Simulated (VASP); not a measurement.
A periodic (001) film of SiC (zinc blende) strained in plane along a face diagonal of the cubic cell, with the other in-plane axis held fixed, normal axis and ions relaxed with LDA. Gaps from LDA in VASP (PAW), over mesh and path in the film cell's folded zone.

```
strain (%)  gap (eV)
----------  --------
-1             1.187
+1             1.186
```

**Question.** Take the line through the two rows and predict the gap at +2 %.

**Answer.** The two gaps are nearly equal, so the line is almost flat and gives 1.19 eV. The run gave 1.09 eV, -0.10 eV from the line, so the dependence isn't linear over this range. Strain of either sign splits band edges that are degenerate in the cubic crystal, so the gap can fall on both sides of zero strain, which a line through one row on each side can't show.

The compound is SiC in the zinc blende structure.
